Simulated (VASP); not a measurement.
Given:

```yaml
crystal:
  lattice:
    - [4.62261, 0.00000, 0.00000]
    - [0.00000, 4.62261, 0.00000]
    - [0.00000, 0.00000, 28.18650]
  atoms:
    - { symbol: Sn, position: [0.25000, 0.50000, 0.29588] }
    - { symbol: Sn, position: [0.25000, 0.00000, 0.35545] }
    - { symbol: Sn, position: [0.75000, 0.00000, 0.41334] }
    - { symbol: Sn, position: [0.75000, 0.50000, 0.47129] }
    - { symbol: Sn, position: [0.25000, 0.50000, 0.52871] }
    - { symbol: Sn, position: [0.25000, 0.00000, 0.58666] }
    - { symbol: Sn, position: [0.75000, 0.00000, 0.64455] }
    - { symbol: Sn, position: [0.75000, 0.50000, 0.70412] }
```

Computed with PBEsol GGA, VASP's PBE PAW potentials (set 64) (plane waves; VASP 6.6.1). Numerical set-up: PREC = Normal, 400 eV cut-off, 6×6×1 Γ-centred mesh, first-order Methfessel-Paxton smearing of 0.10 eV, potentials Sn_d.

Unless said otherwise, spin-orbit coupling is left out, though it shifts the bands of the heavy elements here.

**Question.** What does the run give for the energy per atom (σ→0), band gap (on the k-mesh) with the smallest direct gap where there is one?

**Answer.** 
| Quantity | Value |
|---|---|
| band gap (on the k-mesh) | none (metal, semimetal or under 0.01 eV) |
| energy per atom (σ→0) | -3.886 eV/atom |

Total energies compare only between runs with the same potentials, cut-off and functional.

The cell is a thin slab with vacuum, built from Sn (diamond, grey tin, stable below 13 °C): (100) face. The face is unreconstructed: the 1×1 surface cell keeps its atoms from pairing into dimers, so their dangling bonds remain.
